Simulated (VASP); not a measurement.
VASP runs on C (diamond) share one base input (PBE GGA, plane waves, VASP's PBE PAW potentials (set 64)) and change the settings named in each case.

INCAR:
```
! general
SYSTEM=C
PREC  =Accurate
ENCUT =520
LREAL =F
LASPH =T

! electronic loop
EDIFF =1E-6
NELM  =100
ALGO  =Normal

! smearing
ISMEAR=0
SIGMA =0.05

! functional
GGA   =PE

! ions
ISIF  =2

! output
LWAVE =F
LCHARG=F
```

**KPOINTS**
```
Regular mesh
0
G
  12 12 12
```

POSCAR:
```
C
3.5596520
  0.0000000000   0.4888890824   0.5000000000
  0.4890601666   0.0000000000   0.5000000000
  0.4890601666   0.4888890824   0.0000000000
C
2
Direct
  0.0000000000   0.0000000000   0.0000000000
  0.2320380000   0.2679620000   0.2679620000
```

POTCAR, in this order: C (PBE.64 set). Program: vasp_std.

```json
[
 {"change": "base run", "E(σ→0) (eV/atom)": "-9.0215", "pressure (GPa)": "28.58", "largest force (eV/Å)": "2.563", "gap on the mesh (eV)": "3.05"},
 {"change": "AGGAC = 0.0, GGA = BO, LUSE_VDW = .TRUE., PARAM1 = 0.1833333333, PARAM2 = 0.22", "E(σ→0) (eV/atom)": "-7.8586", "pressure (GPa)": "29.62", "largest force (eV/Å)": "2.549", "gap on the mesh (eV)": "3.23"},
 {"change": "GGA removed, LMIXTAU = .TRUE., METAGGA = SCAN", "E(σ→0) (eV/atom)": "-9.9421", "pressure (GPa)": "21.99", "largest force (eV/Å)": "2.678", "gap on the mesh (eV)": "3.40"},
 {"change": "GGA = 91", "E(σ→0) (eV/atom)": "-9.0242", "pressure (GPa)": "28.99", "largest force (eV/Å)": "2.551", "gap on the mesh (eV)": "3.10"},
 {"change": "GGA = PS", "E(σ→0) (eV/atom)": "-9.5647", "pressure (GPa)": "22.03", "largest force (eV/Å)": "2.552", "gap on the mesh (eV)": "2.94"},
 {"change": "IVDW = 13", "E(σ→0) (eV/atom)": "-9.2443", "pressure (GPa)": "22.80", "largest force (eV/Å)": "2.563", "gap on the mesh (eV)": "3.05"},
 {"change": "GGA = AM", "E(σ→0) (eV/atom)": "-9.4042", "pressure (GPa)": "?", "largest force (eV/Å)": "?", "gap on the mesh (eV)": "?"}
]
```

Complete the blanks.

- GGA = AM, pressure (GPa): 20.62
- GGA = AM, largest force (eV/Å): 2.559
- GGA = AM, gap on the mesh (eV): 2.95

Energies of different potentials or functionals have different zeros.

Left out are runs that ran out of time, are held back, or changed the cell or the kind of run, fixed moments of cells without a moment, rows past the twelfth, gaps on odd meshes, pressures of charged cells and columns that move by less than the noise.

The compound is C in the diamond structure. The cell was not relaxed at this level, it is distorted from the ideal structure.
